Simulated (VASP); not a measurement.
# ZnAu (Zn-Au-Au-Zn stack, 111 layers) in VASP: a series of runs

The runs below take ZnAu (Zn-Au-Au-Zn stack, 111 layers) through single point, with PBEsol.

All numbers are computed with VASP 6.6.1; they aren't measurements. Logs are shortened: lines on timing, memory, paths and dates and some standing lists are left out, and cuts for length are marked.

## (1) The cell of the first run

The cell holds a slab with vacuum, 4 atoms: a = 2.745 Å, b = 2.745 Å, c = 37.934 Å, α = 90.00°, β = 90.00°, γ = 120.00°.

## (2) Single point, PBEsol

INCAR reads:

```
SYSTEM = ZnAu
PREC     = Accurate       ! precision mode
ENCUT    = 520            ! plane-wave cutoff, eV
EDIFF    = 1E-6           ! SCF threshold, eV
ISMEAR   = 1              ! smearing method
SIGMA    = 0.2            ! smearing width, eV
LREAL    = .False.        ! projectors in reciprocal space
LASPH    = .True.         ! aspherical terms in the spheres
NELM     = 100            ! most SCF steps
ALGO     = Normal         ! electronic algorithm
ISIF     = 2              ! what is computed and relaxed
LWAVE    = .False.        ! write WAVECAR
LCHARG   = .True.         ! write CHGCAR
LDIPOL   = .True.       
IDIPOL   = 3            
DIPOL    = 0.5 0.5 0.238
GGA      = PS             ! functional
LELF     = .True.         ! ELF
LVHAR    = .True.       
LVACPOTAV= .True.       
NBANDS   = 31             ! bands
```

KPOINTS reads:

```
Automatic mesh
0
Gamma
  12 12 1
  0 0 0
```

POSCAR reads:

```
ZnAu
1.0
    2.7446890411      0.0000000000      0.0000000000
   -1.3723445205      2.3769704351      0.0000000000
    0.0000000000      0.0000000000     37.9335366104
Zn Au
2 2
Direct
    0.0000000000      0.0000000000      0.1415752462
    0.0000000000      0.0000000000      0.3346990908
    0.3333333333      0.6666666667      0.2037196154
    0.6666666667      0.3333333333      0.2725547216
```

Potentials or basis: VASP PAW PBE potentials, release 64 (Zn, Au).

Run with:

```console
cat potpaw_PBE.64/Zn/POTCAR potpaw_PBE.64/Au/POTCAR > POTCAR
mpirun -np 1 vasp_std > vasp.out
```

OUTCAR:

```text
SYSTEM = ZnAu
   PREC = Accurate
   ENCUT = 520
   EDIFF = 1E-6
   ISMEAR = 1
   LREAL = .False.
   LASPH = .True.
   NELM = 100
   ISIF = 2
   GGA = PS

 ion  position               nearest neighbor table
   1  0.000  0.000  0.142-   3 2.84   3 2.84   3 2.84
   2  0.000  0.000  0.335-   4 2.84   4 2.84   4 2.84
   3  0.333  0.667  0.204-   1 2.84   1 2.84   1 2.84   4 3.05   4 3.05   4 3.05
   4  0.667  0.333  0.273-   2 2.84   2 2.84   2 2.84   3 3.05   3 3.05   3 3.05

  LATTYP: Found a hexagonal cell.
 ALAT       =     2.7446890411
 C/A-ratio  =    13.8207046563

  Lattice vectors:

 A1 = (   2.7446890411,   0.0000000000,   0.0000000000)
 A2 = (  -1.3723445205,   2.3769704351,   0.0000000000)
 A3 = (   0.0000000000,   0.0000000000,  37.9335366104)

Analysis of symmetry for initial positions (statically):
=====================================================================
 Subroutine PRICEL returns:
 Original cell was already a primitive cell.

 Routine SETGRP: Setting up the symmetry group for a
 hexagonal supercell.

 Subroutine GETGRP returns: Found 12 space group operations
 (whereof  6 operations were pure point group operations)
 out of a pool of 24 trial point group operations.

The static configuration has the point symmetry C_3v.
 The point group associated with its full space group is D_3d.

Analysis of symmetry for dynamics (positions and initial velocities):
=====================================================================
 Subroutine PRICEL returns:
 Original cell was already a primitive cell.

 Routine SETGRP: Setting up the symmetry group for a
 hexagonal supercell.

 Subroutine GETGRP returns: Found 12 space group operations
 (whereof  6 operations were pure point group operations)
 out of a pool of 24 trial point group operations.

The dynamic configuration has the point symmetry C_3v.
 The point group associated with its full space group is D_3d.

 Subroutine INISYM returns: Found 12 space group operations
 (whereof  6 operations are pure point group operations),
 and found     1 'primitive' translations

----------------------------------------------------------------------------------------

                                     Primitive cell

  volume of cell :     247.4801

  direct lattice vectors                    reciprocal lattice vectors
     2.744689041  0.000000000  0.000000000     0.364339998  0.210351796  0.000000000
[... 88 lines left out ...]
   IBRION =     -1    ionic relax: 0-MD 1-quasi-New 2-CG
   NFREE  =      0    steps in history (QN), initial steepest desc. (CG)
   ISIF   =      2    stress and relaxation
   ISYM   =      2    0-nonsym 1-usesym 2-fastsym
   POTIM  = 0.5000    time-step for ionic-motion
   TEBEG  =    0.0;   TEEND  =   0.0 temperature during run
   PSTRESS=    0.0 pullay stress
   NELECT =      46.0000    total number of electrons
   NUPDOWN=      -1.0000    fix difference up-down
   EMIN   =  10.00;   EMAX   =-10.00  energy-range for DOS
   EFERMI =   0.00;   METHOD = LEGACY
   ISMEAR =     1;   SIGMA  =   0.20  broadening in eV -4-tet -1-fermi 0-gaus
   EFERMI_NEDOS =   21; number of points for ismear=-14 and -15
   IALGO  =     38    algorithm
   IMIX   =      4    mixing-type and parameters
     AMIX     =   0.40;   BMIX     =  1.00
     AMIX_MAG =   1.60;   BMIX_MAG =  1.00
  volume/ion in A,a.u.               =      61.87       417.52
  Fermi-wavevector in a.u.,A,eV,Ry     =   0.934288  1.765548 11.876440  0.872894
  Thomas-Fermi vector in A             =   2.061077
   LORBIT       =      0    0 simple, 1 ext, 2 COOP (PROOUT), +10 PAW based schemes
   GGA     = PS    functional components
   LHFCALC =     F    Hartree Fock is set to
   AEXX    =    0.0000 exact exchange contribution
   IVDW    =     0    specifies the selected vdW correction
   LEPSILON=     F    determine dielectric tensor
   LRPA    =     F    only Hartree local field effects (RPA)
 non-spin polarized calculation
 Methfessel and Paxton  Order N= 1 SIGMA  =   0.20
  energy-cutoff  :      520.00
  volume of cell :      247.48
 maximum number of plane-waves:      6703
   NGX = 11   NGY = 11   NGZ =141

 dipolmoment           0.000000      0.000000      0.000004 electrons x Angstroem

 number of electron      46.0000003 magnetization

 dipolmoment           0.000000      0.000000     -0.000001 electrons x Angstroem

 Free energy of the ion-electron system (eV)
  ---------------------------------------------------
  ext. energy  EPLUGINS =         0.00000000
  ---------------------------------------------------
  free energy    TOTEN  =       -10.51638965 eV

  energy without entropy =      -10.50929839  energy(sigma->0) =      -10.51402589

 E-fermi :  -1.5797     XC(G=0):  -3.6571

 val. band max:       -1.6101373996   @ k =   0.4167   0.0833   0.0000
 cond. band min:      -1.5248644079   @ k =   0.3333   0.2500   0.0000
 fundamental gap:      0.0852729917
 Fermi energy:        -1.5797157660

 k-point     1 :       0.0000    0.0000    0.0000
  band No.  band energies     occupation
      1     -11.7981      2.00000
      2     -10.9203      2.00000
      3      -9.8544      2.00000
      4      -9.8240      2.00000
      5      -8.9317      2.00000
      6      -8.9317      2.00000
[... 635 lines left out ...]
     30       4.8342      0.00000
     31       5.4127      0.00000

------------------------ aborting loop because EDIFF is reached ----------------------------------------

  FORCE on cell =-STRESS in cart. coord.  units (eV):
  Direction    XX          YY          ZZ          XY          YZ          ZX
  --------------------------------------------------------------------------------------
  -------------------------------------------------------------------------------------
  Total       -0.0450215     -0.0450215     -0.0309525     -0.0000000      0.0000000      0.0000000
  in kB       -0.2914674     -0.2914674     -0.2003855     -0.0000000      0.0000000      0.0000000
  external PRESSURE =      -0.2611067 kB  Pullay stress =       0.0000000 kB

 VOLUME and BASIS-vectors are now :
 -----------------------------------------------------------------------------
  energy-cutoff  :      520.00
  volume of cell :      247.48
      direct lattice vectors                 reciprocal lattice vectors
     2.744689041  0.000000000  0.000000000     0.364339998  0.210351796  0.000000000
    -1.372344520  2.376970435  0.000000000     0.000000000  0.420703592  0.000000000
     0.000000000  0.000000000 37.933536610     0.000000000  0.000000000  0.026361897

 POSITION                                       TOTAL-FORCE (eV/Angst)
 -----------------------------------------------------------------------------------
      0.00000      0.00000      5.37045         0.000000     -0.000000     -0.009729
      0.00000      0.00000     12.69632        -0.000000      0.000000      0.009729
     -0.00000      1.58465      7.72781        -0.000000      0.000000      0.017152
      1.37234      0.79232     10.33896         0.000000      0.000000     -0.017152
 -----------------------------------------------------------------------------------
    total drift:                                0.000000      0.000000      0.000494

  FREE ENERGIE OF THE ION-ELECTRON SYSTEM (eV)
  ---------------------------------------------------
  free  energy   TOTEN  =       -10.5163896455 eV

  energy  without entropy=      -10.5092983876  energy(sigma->0) =      -10.51402589

 vacuum level on the upper side and lower side of the slab         2.851         2.851
```

It took 2.2 min on 1 thread of AMD EPYC 9R45 (Zen 5), shared host; peak memory 0.36 GiB.

Results:

```
Free energy            : -10.5164 eV
Largest force          : 0.017 eV/Å
Band gap on the k mesh : zero (band 23 reaches 0.50 eV, above the bottom of band 24 at -4.39 eV)
```

Forces in eV/Å, atoms in the order of the input:
```
Zn   0.000  0.000 -0.010
Zn   0.000  0.000  0.010
Au   0.000  0.000  0.017
Au   0.000  0.000 -0.017
```

Caveat: the PAW data sets were made with another functional, which shifts forces and pressure a little; spin-orbit coupling is left out, which moves the levels of the heavy elements.

## (3) Single point, PBEsol

INCAR reads:

```
PREC = Accurate
ENCUT = 520
EDIFF = 1E-6
ISMEAR = 1
SIGMA = 0.2
LREAL = F
LASPH = T
NELM = 60
ALGO = Normal
ISIF = 2
LWAVE = F
LCHARG = F
LDIPOL = T
IDIPOL = 3
DIPOL = 0.5 0.5 0.238
GGA = PS
NBANDS = 31
```

KPOINTS reads:

```
Automatic mesh
0
Gamma
  12 12 1
```

POSCAR reads:

```
ZnAu
1.0
    2.7443643083      0.0000000000      0.0000000000
   -1.3721821541      2.3766892082      0.0000000000
    0.0000000000      0.0000000000     37.9335366104
Zn Au
2 2
Direct
    0.0000000000      0.0000000000      0.1415797450
    0.0000000000      0.0000000000      0.3346945920
    0.3333333333      0.6666666667      0.2037194907
    0.6666666667      0.3333333333      0.2725548463
```

Potentials or basis: VASP PAW PBE potentials, release 64 (Zn, Au).

Run with:

```console
cat potpaw_PBE.64/Zn/POTCAR potpaw_PBE.64/Au/POTCAR > POTCAR
mpirun -np 1 vasp_std > vasp.out
```

Run time: 2.1 min. Hardware: 1 thread of AMD EPYC 9R45 (Zen 5), shared host; peak memory 0.36 GiB.

It converged, with:

```yaml
Free_energy: -10.5164 eV
Largest_force: 0.018 eV/Å
Band_gap_on_the_k_mesh: zero (band 23 reaches 0.50 eV, above the bottom of band 24 at -4.39 eV)
```

Forces in eV/Å, atoms in the order of the input:
```
Zn   0.000  0.000 -0.011
Zn   0.000  0.000  0.011
Au   0.000  0.000  0.018
Au   0.000  0.000 -0.018
```

Levels at points of the mesh, in eV from the Fermi level:
| k point | band 21 | band 22 | band 23 | band 24 | band 25 | band 26 |
| --- | --- | --- | --- | --- | --- | --- |
| (0.00, 0.00, 0.00) | -3.20 | -3.00 | -2.81 | -2.81 | -1.57 | 2.74 |
| (0.50, 0.00, 0.00) | -1.58 | -0.66 | -0.36 | 0.10 | 1.78 | 2.04 |

Caveat: the PAW data sets were made with another functional, which shifts forces and pressure a little; spin-orbit coupling is left out, which moves the levels of the heavy elements.
